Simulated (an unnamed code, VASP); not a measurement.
# Cross-check of H107C58N29O10 between VASP and the unnamed code

Aim: how closely do two programs agree when they are given the same cell, functional and k mesh? The cell is taken from a series of runs on this material, whose earlier steps may have relaxed, scaled, displaced or heated it; both programs get it as it stands.

Method: plane waves, with VASP 6.6.1 beside it; LDA, in the unnamed code.

### Step 1. Starting point

The cell holds 204 atoms: 58 C, 29 N, 107 H and 10 O. Cell: a = 14.656 Å, b = 14.656 Å, c = 14.656 Å, α = 90.0°, β = 90.0°, γ = 90.0°.

### Step 2. VASP: single point, LDA

A single point takes one fixed geometry, so differences don't come from the geometry; what else differs is listed under the comparison.

Lines of VASP's logs that name or quote its potential files are left out.

Contents of INCAR:

```
SYSTEM = H107C58N29O10
PREC = Accurate
ENCUT = 600
EDIFF = 1E-06
NELM = 120
ISMEAR = 0
SIGMA = 0.01
LREAL = Auto
ALGO = Normal
GGA = PW92
NBANDS = 414
LORBIT = 11
LWAVE = .FALSE.
LCHARG = .FALSE.
ISIF = 2
LASPH = .TRUE.
GGA_COMPAT = .FALSE.
EFERMI = MIDGAP
```

Contents of POSCAR:

```
H107C58N29O10
1.0
   14.6560300000      0.0000000000      0.0000000000
    0.0000000000     14.6560300000      0.0000000000
    0.0000000000      0.0000000000     14.6560300000
C N H O
58 29 107 10
Direct
    0.5452200000      0.8770700000      0.8650200000
    0.5727800000      0.9635500000      0.8295900000
    0.7377500000      0.5030900000      0.6665000000
    0.7601500000      0.5212600000      0.5739100000
    0.6542100000      0.5226800000      0.0692300000
    0.6736200000      0.5114600000      0.9787600000
    0.0864800000      0.8326900000      0.6776400000
    0.9984400000      0.8546500000      0.7140000000
    0.0913800000      0.3434900000      0.4948800000
    0.0649400000      0.4200900000      0.5465800000
    0.1926300000      0.4446100000      0.0418800000
    0.2428200000      0.4464000000      0.9578400000
    0.2208400000      0.6590400000      0.1772000000
    0.3016500000      0.6044600000      0.1811700000
    0.6804500000      0.1425700000      0.6155900000
    0.6137200000      0.2075100000      0.6315600000
    0.6638700000      0.9210100000      0.3072900000
    0.6353300000      0.8314600000      0.3221800000
    0.8296700000      0.7073700000      0.8712200000
    0.7686200000      0.7301600000      0.9438200000
    0.9788700000      0.3528200000      0.7785900000
    0.9388000000      0.3223500000      0.6969700000
    0.7475200000      0.3704300000      0.3243200000
    0.7333700000      0.2876700000      0.3715800000
    0.8270300000      0.0872800000      0.8160700000
    0.8243000000      0.0551500000      0.9071000000
    0.9832600000      0.1191900000      0.1742800000
    0.9920500000      0.2096200000      0.2177800000
    0.3867500000      0.9678600000      0.5796100000
    0.4806900000      0.9496000000      0.5593400000
[... 168 atom lines left out ...]
    0.3358000000      0.2108300000      0.4271400000
    0.3780000000      0.3420700000      0.5454600000
    0.6474300000      0.5530700000      0.3473700000
    0.1105700000      0.4533300000      0.2457600000
    0.0553700000      0.7169300000      0.9876800000
    0.6659500000      0.9169900000      0.0567500000
```

Contents of KPOINTS:

```
Automatic mesh
0
Gamma
1 1 1
0 0 0
```

PAW data sets: C, N, H and O (LDA family, release 64).

Command:

```bash
$ export OMP_NUM_THREADS=3
$ mpirun -np 1 vasp_gam
```

Numbers of over 12 decimals in the logs are rounded to 6 here.

Output:

```text
[banner, memory and clock lines left out]
running    1 mpi-ranks, on    1 nodes
[...]
Offloading initialized ...    1 GPUs detected
[...]
|                                                                             |
|               ----> ADVICE to this user running VASP <----                  |
|                                                                             |
|     You enforced a specific xc type in the INCAR file but a different       |
|     [... a line on the potential file left out ...]
|     I HOPE YOU KNOW WHAT YOU ARE DOING!                                     |
|                                                                             |

 LDA part: xc-table for (Slater(with rela. corr.)+PW92), standard interpolation
 POSCAR, INCAR and KPOINTS ok, starting setup
[...]
entering main loop
       N       E                     dE             d eps       ncg     rms          rms(c)
DAV:   1     0.426651399043E+04    0.42665E+04   -0.28070E+05   852   0.129E+03
DAV:   2    -0.785355746310E+03   -0.50519E+04   -0.48270E+04  1066   0.281E+02
DAV:   3    -0.141152146990E+04   -0.62617E+03   -0.62093E+03  1056   0.101E+02
DAV:   4    -0.142823620766E+04   -0.16715E+02   -0.16635E+02  1016   0.191E+01
[...]
DAV:  20    -0.128189391113E+04   -0.93305E-05   -0.62136E-06   968   0.478E-03    0.267E-03
DAV:  21    -0.128189391397E+04   -0.28415E-05   -0.10640E-06   712   0.248E-03    0.141E-03
DAV:  22    -0.128189391472E+04   -0.75161E-06   -0.70882E-07   720   0.176E-03
   1 F= -.12818939E+04 E0= -.12818939E+04  d E =0.000000E+00
```

OUTCAR, selected parts (step 2):

```text
  FREE ENERGIE OF THE ION-ELECTRON SYSTEM (eV)
  ---------------------------------------------------
  free  energy   TOTEN  =     -1281.8939147197 eV

  energy  without entropy=    -1281.8939147197  energy(sigma->0) =    -1281.89391472
```

The run ends at a pressure of 0.17 GPa, with forces up to 4.9 eV/Å.

(Continued in part 2 of 2.)

[Lines on the potential files, build, host, timing and source positions are cut from VASP's logs without a mark.]

[Logs are printed without paths, hosts, clocks, repeated set-up lines and the standing remarks that a program may print on its own settings, such as how far it seeks lower states.]

[Hosts, paths, dates, database ids (printed as entryN), source tags and the programs' standing remarks are cut or masked in the printed files.]

[VASP runs that did not converge can be left out without a line of their own.]
